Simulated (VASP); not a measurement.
Calculation: PBEsol GGA, VASP's PBE PAW potentials (set 64) (plane waves; VASP 6.6.1).

VASP ran on this input.

**KPOINTS**
```
k-points along high-symmetry lines
8
Line-mode
Reciprocal
  0.000000   0.000000   0.000000 ! GAMMA
  0.500000  -0.500000   0.500000 ! X

  0.500000  -0.500000   0.500000 ! X
  0.322791  -0.322791   0.677209 ! F_0

 -0.322791   0.322791   0.322791 ! SIGMA_0
  0.000000   0.000000   0.000000 ! GAMMA

  0.000000   0.000000   0.000000 ! GAMMA
  0.318954   0.318954  -0.318954 ! LAMBDA_0

  0.681046  -0.318954   0.318954 ! G_0
  0.500000  -0.500000   0.500000 ! X

  0.000000   0.000000   0.000000 ! GAMMA
  0.000000   0.500000   0.000000 ! R

  0.000000   0.500000   0.000000 ! R
  0.250000   0.250000   0.250000 ! W

  0.250000   0.250000   0.250000 ! W
  0.500000   0.000000   0.000000 ! S

  0.500000   0.000000   0.000000 ! S
  0.000000   0.000000   0.000000 ! GAMMA

  0.000000   0.000000   0.000000 ! GAMMA
  0.000000   0.000000   0.500000 ! T

  0.000000   0.000000   0.500000 ! T
  0.250000   0.250000   0.250000 ! W
```

INCAR:
```
ALGO=Normal
EDIFF=1E-7
ENCUT=400
GGA=PS
ICHARG=11
ISMEAR=0
LASPH=.TRUE.
LCHARG=.FALSE.
LMAXMIX=4
LORBIT=11
LREAL=.FALSE.
LWAVE=.FALSE.
NELM=100
PREC=Accurate
SIGMA=0.05
SYSTEM=BeI2
```

POSCAR:
```
BeI2
7.2084610
 -0.4331173107   0.7993761997   0.4164217983
  0.4331173107  -0.7993761997   0.4164217983
  0.4331173107   0.7993761997  -0.4164217983
Be I
2 4
Cart
  0.0000000000   0.0000000000   0.2082108992
  0.0000000000   0.0000000000   0.6246326975
  0.2481087157   0.9842663020  -0.0000000000
  0.1850085950  -0.1848901023   0.4164217984
  0.2481087157   0.6144860975   0.4164217983
  0.1850085950   0.1848901023   0.0000000000
```

POTCAR, in this order: Be I (PBE.64 set). Program: vasp_std. Read from the step before: CHGCAR.

Output

**OUTCAR**
```
 ion  position               nearest neighbor table
   1  0.250  0.250  0.000-   3 2.41   5 2.41   6 2.41   4 2.41
   2  0.750  0.750  0.000-   4 2.41   5 2.41   6 2.41   3 2.41
   3  0.616  0.286  0.902-   1 2.41   2 2.41
   4  0.384  0.714  0.098-   2 2.41   1 2.41
   5  0.884  0.786  0.671-   1 2.41   2 2.41
   6  0.116  0.214  0.329-   1 2.41   2 2.41
  LATTYP: Found a body centered orthorhombic cell.
 ALAT       =     6.0035205856
 B/A-ratio  =     1.0400927916
 C/A-ratio  =     1.9196310157
 Subroutine PRICEL returns:
 Original cell was already a primitive cell.
 Subroutine GETGRP returns: Found  8 space group operations
The static configuration has the point symmetry C_2h.
 The point group associated with its full space group is D_2h.
The dynamic configuration has the point symmetry C_2h.
 Subroutine INISYM returns: Found  8 space group operations
   k-points           NKPTS =     88   k-points in BZ     NKDIM =     88   number of bands    NBANDS=     20
   number of dos      NEDOS =    301   number of ions     NIONS =      6
   total plane-waves  NPLWV = 110592
   dimension x,y,z NGX =    48 NGY =   48 NGZ =   48
   dimension x,y,z NGXF=    96 NGYF=   96 NGZF=   96
   ions per type =               2   4
   PREC   = accura    normal or accurate (medium, high low for compatibility)
   ISTART =      0    job   : 0-new  1-cont  2-samecut
   ICHARG =     11    charge: 1-file 2-atom 10-const
   ISPIN  =      1    spin polarized calculation?
   LNONCOLLINEAR =      F non collinear calculations
   LSORBIT =      F    spin-orbit coupling
   INIWAV =      1    electr: 0-lowe 1-rand  2-diag
   ENCUT  =  400.0 eV  29.40 Ry    5.42 a.u.  11.76 11.76 11.76*2*pi/ulx,y,z
   NELM   =    100;   NELMIN=  2; NELMDL= -5     # of ELM steps
   EDIFF  = 0.1E-06   stopping-criterion for ELM
   LREAL  =      F    real-space projection
   NLSPLINE    = F    spline interpolate recip. space projectors
   LMAXMIX     =    4 max onsite mixed and CHGCAR
   VOSKOWN=      0    Vosko Wilk Nusair interpolation
   EDIFFG = 0.1E-05   stopping-criterion for IOM
   NSW    =      0    number of steps for IOM
...
```

File OSZICAR:
```
       N       E                     dE             d eps       ncg     rms          rms(c)
DAV:   1     0.160478580789E+03    0.16048E+03   -0.10120E+04  3520   0.103E+03
DAV:   2    -0.444286619990E+01   -0.16492E+03   -0.15909E+03  5112   0.174E+02
DAV:   3    -0.178169414152E+02   -0.13374E+02   -0.13333E+02  4220   0.601E+01
DAV:   4    -0.181983704804E+02   -0.38143E+00   -0.38098E+00  4904   0.120E+01
DAV:   5    -0.182037372127E+02   -0.53667E-02   -0.53653E-02  4152   0.150E+00
DAV:   6    -0.182039440521E+02   -0.20684E-03   -0.20681E-03  5008   0.256E-01
DAV:   7    -0.182039514243E+02   -0.73721E-05   -0.73719E-05  4196   0.398E-02
DAV:   8    -0.182039518245E+02   -0.40024E-06   -0.40023E-06  3552   0.812E-03
DAV:   9    -0.182039518443E+02   -0.19803E-07   -0.19759E-07  3180   0.202E-03
   1 F= -.18203952E+02 E0= -.18203952E+02  d E =-.280074E-13
```

File OUTCAR:
```
 val. band max:        1.1936399094   @ k =  -0.2767   0.2767   0.2767

 cond. band min:       5.0998969253   @ k =   0.6035  -0.3965   0.3965



 k-point     1 :       0.0000    0.0000    0.0000
  band No.  band energies     occupation
      1     -11.1195      2.00000
      2     -10.2459      2.00000
      3     -10.1336      2.00000
      4     -10.0957      2.00000
      5      -2.7909      2.00000
      6      -2.4296      2.00000
      7      -1.9498      2.00000
      8      -1.1630      2.00000
      9      -0.8507      2.00000
     10      -0.8232      2.00000
     11      -0.6113      2.00000
     12      -0.4875      2.00000
     13       0.7944      2.00000
     14       0.8730      2.00000
     15       1.0478      2.00000
     16       1.0981      2.00000
     17       5.3338      0.00000
     18       5.7905      0.00000
     19       6.0364      0.00000
     20       7.1048      0.00000

 k-point     2 :       0.0714   -0.0714    0.0714
  band No.  band energies     occupation
      1     -11.1131      2.00000
      2     -10.2458      2.00000
      3     -10.1346      2.00000
      4     -10.1050      2.00000
      5      -2.7782      2.00000
      6      -2.4449      2.00000
      7      -1.9382      2.00000
      8      -1.1374      2.00000
      9      -0.8420      2.00000
     10      -0.8273      2.00000
     11      -0.6028      2.00000
     12      -0.4693      2.00000
     13       0.7996      2.00000
     14       0.8568      2.00000
     15       1.0327      2.00000
     16       1.0428      2.00000
     17       5.3720      0.00000
     18       5.8699      0.00000
     19       5.9977      0.00000
     20       6.9794      0.00000

 k-point     3 :       0.1429   -0.1429    0.1429
  band No.  band energies     occupation
      1     -11.0944      2.00000
      2     -10.2453      2.00000
      3     -10.1375      2.00000
      4     -10.1319      2.00000
      5      -2.7424      2.00000
      6      -2.4851      2.00000
...
```

The density is held fixed in this step, so its total energy and stress have no physical meaning. Without a dispersion term in the relaxation, distances and binding between the weakly bound layers, chains or molecules are unreliable, and so is what depends on them. Unless said otherwise, spin-orbit coupling is left out, though it shifts the bands of the heavy elements here.

The structure comes from a computed database's BeI2 entry (Ibam), a phase known from measurement. It was relaxed first.
